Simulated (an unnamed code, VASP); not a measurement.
# AlAs in two plane-wave programs

One calculation is typed for both programs; each brings its own data sets. How far apart do they land? The cell is taken from a series of runs on this material, whose earlier steps may have relaxed, scaled, displaced or heated it; both programs get it as it stands.

Calculated with the unnamed code; plane waves, with VASP 6.6.1 beside it; PBEsol.

### 1. The structure

The cell holds 2 atoms: 1 Al and 1 As. Its edges and angles: a = 4.107 Å, b = 4.107 Å, c = 24.700 Å, α = 90.0°, β = 90.0°, γ = 120.0°. Vacuum lies along c.

### 2. VASP: zone-centre phonons, PBEsol

Second derivatives magnify differences that forces hide, and they need a tight electronic threshold.

Lines of VASP's logs that name or quote its potential files are left out.

The input, INCAR:

```
SYSTEM = AlAs
PREC = Accurate
ENCUT = 500
EDIFF = 1E-08
NELM = 120
ISMEAR = 0
SIGMA = 0.01
LREAL = .FALSE.
ALGO = Normal
GGA = PS
NBANDS = 10
LORBIT = 11
LWAVE = .FALSE.
LCHARG = .FALSE.
ISIF = 2
IBRION = 8
LASPH = .TRUE.
GGA_COMPAT = .FALSE.
EFERMI = MIDGAP
NELMDL = -8
KPAR = 2
```

The input, POSCAR:

```
AlAs
1.0
    4.1069468930      0.0000000000      0.0000000000
   -2.0534734465      3.5567203414      0.0000000000
    0.0000000000      0.0000000000     24.7000000000
Al As
1 1
Direct
    0.3333333333      0.6666666667      0.4115775197
    0.6666666666      0.3333333334      0.3981390795
```

The input, KPOINTS:

```
Automatic mesh
0
Gamma
9 9 1
0 0 0
```

The projector-augmented-wave data sets are Al and As (PBE family, release 64).

On the command line:

```console
> mpirun -np 2 vasp_std
```

Numbers of over 12 decimals in the logs are rounded to 6 here.

Log:

```text
[banner, memory and clock lines left out]
running    2 mpi-ranks, on    1 nodes
 distrk:  each k-point on    1 cores,    2 groups
 distr:  one band on    1 cores,    1 groups

 POSCAR found type information on POSCAR AlAs
 POSCAR found :  2 types and       2 ions
|                                                                             |
|               ----> ADVICE to this user running VASP <----                  |
|                                                                             |
|     You enforced a specific xc type in the INCAR file but a different       |
|     [... a line on the potential file left out ...]
|     I HOPE YOU KNOW WHAT YOU ARE DOING!                                     |
|                                                                             |

 LDA part: xc-table for (Slater+PW92), standard interpolation
 POSCAR, INCAR and KPOINTS ok, starting setup
 FFT: planning ... GRIDC
 FFT: planning ... GRID_SOFT
 FFT: planning ... GRID
 WAVECAR not read
 entering main loop
       N       E                     dE             d eps       ncg     rms          rms(c)
DAV:   1     0.405793391833E+02    0.40579E+02   -0.20445E+03   240   0.459E+02
DAV:   2    -0.448766885561E+01   -0.45067E+02   -0.41626E+02   350   0.763E+01
DAV:   3    -0.922035700285E+01   -0.47327E+01   -0.47238E+01   294   0.315E+01
DAV:   4    -0.938115290201E+01   -0.16080E+00   -0.16076E+00   388   0.724E+00
DAV:   5    -0.938249989327E+01   -0.13470E-02   -0.13470E-02   368   0.567E-01
DAV:   6    -0.938250457182E+01   -0.46786E-05   -0.46784E-05   350   0.453E-02
DAV:   7    -0.938250470547E+01   -0.13365E-06   -0.13363E-06   362   0.686E-03
DAV:   8    -0.938250470794E+01   -0.24754E-08   -0.24667E-08   394   0.841E-04    0.343E+00
DAV:   9    -0.896429014606E+01    0.41821E+00   -0.99727E-01   296   0.327E+00    0.183E+00
DAV:  10    -0.889444019547E+01    0.69850E-01   -0.30597E-01   346   0.199E+00    0.729E-01
DAV:  11    -0.888663919887E+01    0.78010E-02   -0.28205E-02   358   0.744E-01    0.157E-01
DAV:  12    -0.888621795668E+01    0.42124E-03   -0.29061E-03   376   0.239E-01    0.872E-02
DAV:  13    -0.888603322806E+01    0.18473E-03   -0.51247E-04   332   0.998E-02    0.374E-02
DAV:  14    -0.888579672010E+01    0.23651E-03   -0.54781E-04   354   0.913E-02    0.251E-02
[...]
DAV:  21    -0.888731989308E+01   -0.33769E-04   -0.24709E-06   318   0.446E-03    0.399E-04
DAV:  22    -0.888732407104E+01   -0.41780E-05   -0.64106E-08   368   0.900E-04    0.172E-04
DAV:  23    -0.888732836957E+01   -0.42985E-05   -0.15853E-07   290   0.109E-03    0.186E-04
DAV:  24    -0.888732875781E+01   -0.38824E-06   -0.51719E-09   374   0.249E-04    0.525E-05
DAV:  25    -0.888732889951E+01   -0.14170E-06   -0.22660E-09   298   0.156E-04    0.571E-05
DAV:  26    -0.888732896009E+01   -0.60576E-07   -0.55795E-10   320   0.859E-05    0.231E-05
DAV:  27    -0.888732897741E+01   -0.17327E-07    0.27195E-11   328   0.476E-05    0.164E-05
DAV:  28    -0.888732898173E+01   -0.43187E-08    0.26472E-10   352   0.203E-05
   1 F= -.88873290E+01 E0= -.88873290E+01  d E =0.000000E+00
 Linear response reoptimize wavefunctions to high precision
DAV:   1    -0.888732898544E+01   -0.37036E-08    0.27141E-10   288   0.187E-05
DAV:   2    -0.888732898541E+01    0.28422E-10    0.31818E-10   366   0.290E-06
 Linear response DOF=           4
 Linear response progress:
  Degree of freedom:   1/  4
       N       E                     dE             d eps       ncg     rms          rms(c)
RMM:   1    -0.734784907544E-02   -0.73478E-02    0.95576E-03  2019   0.571E-01
RMM:   2    -0.660161932228E-02    0.74623E-03   -0.65004E-04  1427   0.150E-01    0.551E-02
RMM:   3    -0.653838420215E-02    0.63235E-04   -0.52789E-05  1308   0.422E-02    0.327E-02
RMM:   4    -0.650963100987E-02    0.28753E-04   -0.27359E-05  1442   0.298E-02    0.429E-03
RMM:   5    -0.650057832375E-02    0.90527E-05   -0.12657E-06  1536   0.641E-03    0.158E-03
RMM:   6    -0.649542461225E-02    0.51537E-05   -0.18986E-07  1541   0.235E-03    0.675E-04
RMM:   7    -0.649329689352E-02    0.21277E-05   -0.24281E-08  1596   0.930E-04    0.188E-04
RMM:   8    -0.649303406635E-02    0.26283E-06   -0.34313E-09  1644   0.321E-04    0.537E-05
RMM:   9    -0.649297631292E-02    0.57753E-07   -0.49908E-09  1559   0.132E-04    0.107E-05
RMM:  10    -0.649294811610E-02    0.28197E-07   -0.16516E-09  1753   0.419E-05    0.622E-06
RMM:  11    -0.649293259600E-02    0.15520E-07    0.43693E-09  1580   0.194E-05    0.122E-06
RMM:  12    -0.649293420261E-02   -0.16066E-08   -0.29133E-10  1764   0.107E-05    0.130E-06
 first order change of Fermi-energy  -0.14339E-03
 force on displaced ion       1 direction 1 : -11.360   0.000   0.000
 Linear response progress:
  Degree of freedom:   2/  4
       N       E                     dE             d eps       ncg     rms          rms(c)
RMM:   1    -0.108398376699E-01   -0.10840E-01    0.58051E-03   533   0.433E-01
RMM:   2    -0.108939755640E-01   -0.54138E-04   -0.33442E-04   416   0.104E-01    0.497E-02
RMM:   3    -0.107733986522E-01    0.12058E-03   -0.46248E-05   418   0.372E-02    0.280E-02
RMM:   4    -0.106502083669E-01    0.12319E-03   -0.12701E-05   457   0.205E-02    0.810E-03
RMM:   5    -0.105960698862E-01    0.54138E-04   -0.30300E-06   473   0.934E-03    0.212E-03
RMM:   6    -0.105905571206E-01    0.55128E-05   -0.33749E-07   463   0.269E-03    0.143E-03
RMM:   7    -0.105871714242E-01    0.33857E-05   -0.43704E-07   467   0.291E-03    0.524E-04
RMM:   8    -0.105886115706E-01   -0.14401E-05   -0.59936E-08   471   0.814E-04    0.408E-04
RMM:   9    -0.105930060907E-01   -0.43945E-05   -0.25319E-07   490   0.133E-03    0.189E-04
RMM:  10    -0.105936407819E-01   -0.63469E-06   -0.40629E-08   498   0.522E-04    0.127E-04
RMM:  11    -0.105941073886E-01   -0.46661E-06   -0.92764E-08   494   0.705E-04    0.596E-05
RMM:  12    -0.105941841961E-01   -0.76807E-07   -0.18367E-08   511   0.312E-04    0.407E-05
RMM:  13    -0.105941690642E-01    0.15132E-07   -0.74324E-09   511   0.193E-04    0.229E-05
RMM:  14    -0.105941440779E-01    0.24986E-07   -0.22649E-09   502   0.112E-04    0.904E-06
RMM:  15    -0.105941117068E-01    0.32371E-07   -0.42502E-10   504   0.462E-05    0.450E-06
RMM:  16    -0.105941304413E-01   -0.18734E-07    0.22226E-11   505   0.254E-05    0.335E-06
RMM:  17    -0.105941414257E-01   -0.10984E-07    0.23333E-10   497   0.274E-05    0.159E-06
RMM:  18    -0.105941405436E-01    0.88202E-09    0.82955E-10   461   0.110E-05    0.975E-07
 first order change of Fermi-energy   0.46966E+00
 force on displaced ion       1 direction 3 :   0.000   0.000  -0.692
 Linear response progress:
  Degree of freedom:   3/  4
       N       E                     dE             d eps       ncg     rms          rms(c)
RMM:   1    -0.450951261865E-01   -0.45095E-01    0.10123E-01  1902   0.116E+00
RMM:   2    -0.455559036498E-01   -0.46078E-03   -0.14759E-03  1468   0.235E-01    0.940E-02
RMM:   3    -0.456875163611E-01   -0.13161E-03   -0.21841E-04  1352   0.696E-02    0.518E-02
RMM:   4    -0.460525551259E-01   -0.36504E-03   -0.15528E-04  1439   0.529E-02    0.754E-03
RMM:   5    -0.460435328437E-01    0.90223E-05   -0.60102E-06  1471   0.130E-02    0.294E-03
RMM:   6    -0.460366082636E-01    0.69246E-05   -0.15418E-07  1672   0.262E-03    0.167E-03
RMM:   7    -0.460381060546E-01   -0.14978E-05   -0.53251E-08  1479   0.126E-03    0.327E-04
RMM:   8    -0.460406077941E-01   -0.25017E-05   -0.16549E-08  1604   0.539E-04    0.735E-05
RMM:   9    -0.460407336820E-01   -0.12589E-06    0.18456E-10  1568   0.238E-04    0.390E-05
RMM:  10    -0.460409075116E-01   -0.17383E-06    0.88697E-09  1755   0.615E-05    0.105E-05
RMM:  11    -0.460409440806E-01   -0.36569E-07    0.69358E-09  1665   0.282E-05    0.473E-06
RMM:  12    -0.460409183958E-01    0.25685E-07    0.22598E-09  1694   0.185E-05    0.178E-06
RMM:  13    -0.460409174307E-01    0.96505E-09   -0.39045E-09  1634   0.152E-05    0.208E-07
 first order change of Fermi-energy   0.15398E-03
 force on displaced ion       2 direction 1 : -11.358   0.000   0.000
 Linear response progress:
  Degree of freedom:   4/  4
       N       E                     dE             d eps       ncg     rms          rms(c)
RMM:   1    -0.628819691680E-01   -0.62882E-01    0.80943E-02   475   0.108E+00
RMM:   2    -0.630376922041E-01   -0.15572E-03   -0.71654E-04   394   0.167E-01    0.458E-02
RMM:   3    -0.630705121114E-01   -0.32820E-04   -0.13056E-04   455   0.488E-02    0.243E-02
RMM:   4    -0.631397892424E-01   -0.69277E-04   -0.49858E-05   463   0.273E-02    0.830E-03
RMM:   5    -0.631321108318E-01    0.76784E-05   -0.29210E-06   450   0.890E-03    0.206E-03
RMM:   6    -0.631302349664E-01    0.18759E-05   -0.13051E-07   466   0.196E-03    0.740E-04
RMM:   7    -0.631297981942E-01    0.43677E-06   -0.36410E-08   475   0.818E-04    0.405E-04
RMM:   8    -0.631287257999E-01    0.10724E-05   -0.11446E-07   484   0.120E-03    0.215E-04
RMM:   9    -0.631270099099E-01    0.17159E-05   -0.59368E-08   466   0.678E-04    0.103E-04
RMM:  10    -0.631267397250E-01    0.27018E-06   -0.15507E-08   493   0.314E-04    0.702E-05
RMM:  11    -0.631270714480E-01   -0.33172E-06   -0.30412E-08   477   0.394E-04    0.343E-05
RMM:  12    -0.631269029476E-01    0.16850E-06   -0.15383E-09   490   0.121E-04    0.236E-05
RMM:  13    -0.631269999299E-01   -0.96982E-07   -0.43492E-09   491   0.150E-04    0.100E-05
RMM:  14    -0.631270413023E-01   -0.41372E-07    0.39281E-10   496   0.402E-05    0.680E-06
RMM:  15    -0.631270659308E-01   -0.24628E-07    0.69780E-12   506   0.590E-05    0.554E-06
RMM:  16    -0.631270721799E-01   -0.62491E-08    0.49340E-10   496   0.240E-05    0.272E-06
 first order change of Fermi-energy  -0.46955E+00
 force on displaced ion       2 direction 3 :  -0.000   0.000  -0.690
 Linear response finished
```

Hardware: 2 MPI ranks of Intel Xeon 6975P-C (Granite Rapids), shared host.

OUTCAR, selected parts (step 2):

```text
ion  position               nearest neighbor table
   1  0.333  0.667  0.412-   2 2.39   2 2.39   2 2.39
   2  0.667  0.333  0.398-   1 2.39   1 2.39   1 2.39

  LATTYP: Found a hexagonal cell.
 ALAT       =     4.1069468930
 C/A-ratio  =     6.0141999991

 Subroutine GETGRP returns: Found  6 space group operations
 (whereof  6 operations were pure point group operations)

The static configuration has the point symmetry C_3v.

 Found     12 irreducible k-points:

   k-points           NKPTS =     12   k-points in BZ     NKDIM =     12   number of bands    NBANDS=     10

   dimension x,y,z NGX =    30 NGY =   30 NGZ =  180
   dimension x,y,z NGXF=    60 NGYF=   60 NGZF=  360

   ENCUT  =  500.0 eV  36.75 Ry    6.06 a.u.   7.49  7.49 45.03*2*pi/ulx,y,z

   NELECT =       8.0000    total number of electrons

 k-points in reciprocal lattice and weights: Automatic mesh
   0.00000000  0.00000000  0.00000000       0.012
   0.11111111  0.00000000  0.00000000       0.074
   0.22222222  0.00000000  0.00000000       0.074
   0.33333333 -0.00000000  0.00000000       0.074
   0.44444444  0.00000000  0.00000000       0.074
   0.11111111  0.11111111  0.00000000       0.074
   0.22222222  0.11111111  0.00000000       0.148
   0.33333333  0.11111111  0.00000000       0.148
   0.44444444  0.11111111  0.00000000       0.074
   0.22222222  0.22222222  0.00000000       0.074
   0.33333333  0.22222222  0.00000000       0.148
   0.33333333  0.33333333  0.00000000       0.025

 average (electrostatic) potential at core
       1 -84.2353       2 -57.2745

  Total       -1.1634624     -1.1634624      0.0003780     -0.0000000      0.0000000     -0.0000000
  in kB       -5.1665089     -5.1665089      0.0016786     -0.0000000      0.0000000     -0.0000000
  external PRESSURE =      -3.4437798 kB  Pullay stress =       0.0000000 kB

  energy-cutoff  :      500.00
  volume of cell :      360.80
      direct lattice vectors                 reciprocal lattice vectors
     4.106946893  0.000000000  0.000000000     0.243489879  0.140578947  0.000000000
    -2.053473446  3.556720341  0.000000000     0.000000000  0.281157894  0.000000000
     0.000000000  0.000000000 24.700000000     0.000000000  0.000000000  0.040485830

 POSITION                                       TOTAL-FORCE (eV/Angst)
 -----------------------------------------------------------------------------------
     -0.00000      2.37115     10.16596         0.000000     -0.000000      0.008803
      2.05347      1.18557      9.83404        -0.000000      0.000000     -0.008803
 -----------------------------------------------------------------------------------
    total drift:                                0.000000     -0.000000     -0.000054

 Eigenvectors and eigenvalues of the dynamical matrix
 ----------------------------------------------------

   1 f  =   11.830372 THz    74.332417 2PiTHz  394.618718 cm-1    48.926463 meV
             X         Y         Z           dx          dy          dz
     -0.000000  2.371147 10.165965     0.000000    0.857476   -0.000000
      2.053473  1.185573  9.834035     0.000000   -0.514525    0.000000

   2 f  =   11.830372 THz    74.332417 2PiTHz  394.618718 cm-1    48.926463 meV
             X         Y         Z           dx          dy          dz
     -0.000000  2.371147 10.165965     0.857476   -0.000000    0.000000
      2.053473  1.185573  9.834035    -0.514525   -0.000000    0.000000

   3 f  =    2.919392 THz    18.343080 2PiTHz   97.380431 cm-1    12.073629 meV
             X         Y         Z           dx          dy          dz
     -0.000000  2.371147 10.165965     0.000000   -0.000000   -0.857775
      2.053473  1.185573  9.834035     0.000000    0.000000    0.514026

   4 f/i=    0.000479 THz     0.003007 2PiTHz    0.015963 cm-1     0.001979 meV
             X         Y         Z           dx          dy          dz
     -0.000000  2.371147 10.165965     0.000000    0.514525   -0.000000
      2.053473  1.185573  9.834035     0.000000    0.857476    0.000000

   5 f/i=    0.000479 THz     0.003007 2PiTHz    0.015963 cm-1     0.001979 meV
             X         Y         Z           dx          dy          dz
     -0.000000  2.371147 10.165965    -0.514525    0.000000   -0.000000
      2.053473  1.185573  9.834035    -0.857476    0.000000    0.000000

   6 f/i=    0.001817 THz     0.011419 2PiTHz    0.060620 cm-1     0.007516 meV
             X         Y         Z           dx          dy          dz
     -0.000000  2.371147 10.165965     0.000000   -0.000000   -0.514026
      2.053473  1.185573  9.834035     0.000000    0.000000   -0.857775

 ELASTIC MODULI CONTR FROM IONIC RELAXATION (kBar)
 Direction    XX          YY          ZZ          XY          YZ          ZX
 --------------------------------------------------------------------------------
 XX         -48.4143      8.1489     -2.6266      0.0000    -11.4103      0.0000
 YY           8.1489    -48.4143     -2.6266     -0.0000     11.4103     -0.0000
 ZZ          -2.6266     -2.6266     -0.3427     -0.0000     -0.0000     -0.0000
 XY           0.0000     -0.0000     -0.0000    -28.2816      0.0000    -12.9743
 YZ         -11.4103     11.4103     -0.0000      0.0000     -4.6035      0.0000
 ZX           0.0000     -0.0000     -0.0000    -12.9743      0.0000     -5.9520
 --------------------------------------------------------------------------------
```

(Continued in part 2 of 2.)

[Lines on the potential files, build, host, timing and source positions are cut from VASP's logs without a mark.]

[Logs are printed without paths, hosts, clocks, repeated set-up lines and the standing remarks that a program may print on its own settings, such as how far it seeks lower states.]

[Hosts, paths, dates, database ids (printed as entryN), source tags and the programs' standing remarks are cut or masked in the printed files.]

[VASP runs that did not converge can be left out without a line of their own.]
